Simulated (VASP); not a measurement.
Method: TPSS meta-GGA, VASP's PBE PAW potentials (set 64) (plane waves; VASP).

VASP ran on this input.

**KPOINTS**
```
K-points
0
gamma
6 6 6
```

INCAR:
```
SYSTEM=Sn
PREC=Accurate
EDIFFG=-0.01   # ionic stop
NSW=60   # most ionic steps
METAGGA=TPSS
EDIFF=1E-6   # SCF stop (eV)
SIGMA=0.05   # width (eV)
ISIF=3
IBRION=2   # conjugate gradients
NELM=100
LWAVE=F
LASPH=T   # aspherical one-centre terms
LMAXMIX=4   # l cut-off of mixed one-centre charges
LREAL=F
LMIXTAU=T
LCHARG=F
ALGO=Normal
ISMEAR=0   # Gaussian
ENCUT=520   # plane-wave cut-off (eV)
```

### POSCAR
```
Sn
1.0
  0.0000000000   3.2445000000   3.2445000000
  3.2445000000   0.0000000000   3.2445000000
  3.2445000000   3.2445000000   0.0000000000
Sn
2
direct
  0.0000000000   0.0000000000   0.0000000000
  0.2500000000   0.2500000000   0.2500000000
```

POTCAR, in this order: Sn_d (PBE.64 set). Program: vasp_std.

Output

### OSZICAR
```
       N       E                     dE             d eps       ncg     rms          rms(c)
DAV:   1     0.184739189788E+03    0.18474E+03   -0.15388E+04   576   0.223E+03
DAV:   2    -0.358440038058E+01   -0.18832E+03   -0.18629E+03   576   0.432E+02
DAV:   3    -0.212871347433E+02   -0.17703E+02   -0.17582E+02   656   0.149E+02
DAV:   4    -0.217722547989E+02   -0.48512E+00   -0.48449E+00   674   0.266E+01
DAV:   5    -0.217813999760E+02   -0.91452E-02   -0.91444E-02   640   0.359E+00    0.989E+00
DAV:   6    -0.230387952426E+02   -0.12574E+01   -0.79515E+00   578   0.389E+01    0.144E+00
DAV:   7    -0.236939759534E+02   -0.65518E+00   -0.97372E-01   576   0.104E+01    0.750E-01
DAV:   8    -0.229406070881E+02    0.75337E+00   -0.93617E-01   576   0.103E+01    0.460E-01
DAV:   9    -0.237053359662E+02   -0.76473E+00   -0.43624E-01   598   0.731E+00    0.219E-01
DAV:  10    -0.237350423342E+02   -0.29706E-01   -0.17143E-02   632   0.125E+00    0.153E-01
DAV:  11    -0.237671548680E+02   -0.32113E-01   -0.26086E-02   580   0.131E+00    0.624E-02
DAV:  12    -0.237690523219E+02   -0.18975E-02   -0.58726E-03   630   0.734E-01    0.664E-02
DAV:  13    -0.237708081726E+02   -0.17559E-02   -0.16595E-03   578   0.433E-01    0.310E-02
DAV:  14    -0.237711920907E+02   -0.38392E-03   -0.24341E-04   588   0.163E-01    0.226E-02
DAV:  15    -0.237712978054E+02   -0.10571E-03   -0.26211E-05   602   0.582E-02    0.167E-02
DAV:  16    -0.237712528594E+02    0.44946E-04   -0.27443E-05   448   0.387E-02    0.138E-02
DAV:  17    -0.237713181605E+02   -0.65301E-04   -0.17644E-05   494   0.386E-02    0.363E-03
DAV:  18    -0.237713251200E+02   -0.69595E-05   -0.72785E-06   454   0.238E-02    0.115E-03
DAV:  19    -0.237713261317E+02   -0.10118E-05   -0.46816E-07   374   0.902E-03    0.940E-04
DAV:  20    -0.237713264843E+02   -0.35260E-06   -0.22642E-07   294   0.640E-03
   1 F= -.23771326E+02 E0= -.23771054E+02  d E =-.237713E+02
       N       E                     dE             d eps       ncg     rms          rms(c)
DAV:   1    -0.252645166593E+02   -0.14932E+01   -0.37710E+01   638   0.117E+02    0.666E+00
DAV:   2    -0.240401385947E+02    0.12244E+01   -0.22121E+00   706   0.267E+01    0.295E+00
DAV:   3    -0.237772025185E+02    0.26294E+00   -0.86908E-01   740   0.139E+01    0.717E-01
DAV:   4    -0.237994489963E+02   -0.22246E-01   -0.81747E-02   576   0.256E+00    0.343E-01
DAV:   5    -0.237924210376E+02    0.70280E-02   -0.15625E-02   738   0.182E+00    0.198E-01
DAV:   6    -0.237946031506E+02   -0.21821E-02   -0.60763E-03   600   0.859E-01    0.679E-02
DAV:   7    -0.237947927002E+02   -0.18955E-03   -0.77363E-04   580   0.317E-01    0.268E-02
DAV:   8    -0.237948472730E+02   -0.54573E-04   -0.92077E-04   576   0.304E-01    0.177E-02
DAV:   9    -0.237952704551E+02   -0.42318E-03   -0.18442E-04   576   0.157E-01    0.844E-03
DAV:  10    -0.237952823139E+02   -0.11859E-04   -0.50070E-05   614   0.784E-02    0.244E-03
DAV:  11    -0.237953081522E+02   -0.25838E-04   -0.70582E-06   456   0.394E-02    0.122E-03
DAV:  12    -0.237953104059E+02   -0.22537E-05   -0.13261E-06   454   0.156E-02    0.173E-03
DAV:  13    -0.237953092061E+02    0.11998E-05   -0.10785E-06   430   0.200E-02    0.435E-04
DAV:  14    -0.237953095952E+02   -0.38913E-06   -0.17492E-07   288   0.706E-03
   2 F= -.23795310E+02 E0= -.23795048E+02  d E =-.239831E-01
       N       E                     dE             d eps       ncg     rms          rms(c)
DAV:   1    -0.238924321941E+02   -0.97123E-01   -0.21618E+00   638   0.252E+01    0.172E+00
DAV:   2    -0.238118865491E+02    0.80546E-01   -0.15778E-01   700   0.715E+00    0.728E-01
DAV:   3    -0.237972438513E+02    0.14643E-01   -0.44975E-02   736   0.320E+00    0.192E-01
DAV:   4    -0.237980200122E+02   -0.77616E-03   -0.44369E-03   576   0.656E-01    0.966E-02
DAV:   5    -0.237976549649E+02    0.36505E-03   -0.95372E-04   656   0.446E-01    0.608E-02
DAV:   6    -0.237979119157E+02   -0.25695E-03   -0.51753E-04   594   0.244E-01    0.162E-02
DAV:   7    -0.237979504661E+02   -0.38550E-04   -0.54646E-05   590   0.844E-02    0.935E-03
DAV:   8    -0.237979427927E+02    0.76733E-05   -0.54093E-05   576   0.763E-02    0.543E-03
DAV:   9    -0.237979734849E+02   -0.30692E-04   -0.15504E-05   568   0.454E-02    0.193E-03
DAV:  10    -0.237979644689E+02    0.90160E-05   -0.44919E-06   462   0.254E-02    0.906E-04
DAV:  11    -0.237979727880E+02   -0.83191E-05   -0.98835E-07   468   0.143E-02    0.403E-04
DAV:  12    -0.237979719052E+02    0.88278E-06   -0.11869E-07   300   0.414E-03
   3 F= -.23797972E+02 E0= -.23797711E+02  d E =-.266454E-01
```

File OUTCAR:
```
------------------------ aborting loop because EDIFF is reached ----------------------------------------
  FORCE on cell =-STRESS in cart. coord.  units (eV):
  Direction    XX          YY          ZZ          XY          YZ          ZX
  --------------------------------------------------------------------------------------
  Total       -0.0009329     -0.0009329     -0.0009329     -0.0000000      0.0000000     -0.0000000
  in kB       -0.0207257     -0.0207257     -0.0207257     -0.0000000      0.0000000     -0.0000000
  external PRESSURE =      -0.0207257 kB  Pullay stress =       0.0000000 kB
  volume of cell :       72.11
      direct lattice vectors                 reciprocal lattice vectors
    -0.000000000  3.303668296  3.303668296    -0.151346914  0.151346914  0.151346914
     3.303668296 -0.000000000  3.303668296     0.151346914 -0.151346914  0.151346914
     3.303668296  3.303668296 -0.000000000     0.151346914  0.151346914 -0.151346914
 POSITION                                       TOTAL-FORCE (eV/Angst)
 -----------------------------------------------------------------------------------
      0.00000      0.00000      0.00000        -0.000000     -0.000000     -0.000000
      1.65183      1.65183      1.65183         0.000000      0.000000      0.000000
 -----------------------------------------------------------------------------------
    total drift:                                0.000000      0.000000      0.000000
  FREE ENERGIE OF THE ION-ELECTRON SYSTEM (eV)
  ---------------------------------------------------
  free  energy   TOTEN  =       -23.7979719052 eV

  energy  without entropy=      -23.7974494947  energy(sigma->0) =      -23.79771070

 reached required accuracy - stopping structural energy minimisation
```
(Selected blocks of OUTCAR.)

File CONTCAR:
```
Sn
   1.00000000000000
    -0.0000000000000000    3.3036682964295321    3.3036682964295321
     3.3036682964295321   -0.0000000000000000    3.3036682964295321
     3.3036682964295321    3.3036682964295321   -0.0000000000000000
  Sn
     2
Direct
     0.0000000000000000    0.0000000000000000    0.0000000000000000
     0.2500000000000000    0.2500000000000000    0.2500000000000000
```

Energy and stress use the plane-wave basis of the starting cell.

The compound is Sn in the diamond structure, grey tin, stable below 13 °C. This run relaxes it. Symmetry was kept, so distortions that lower it aren't found.
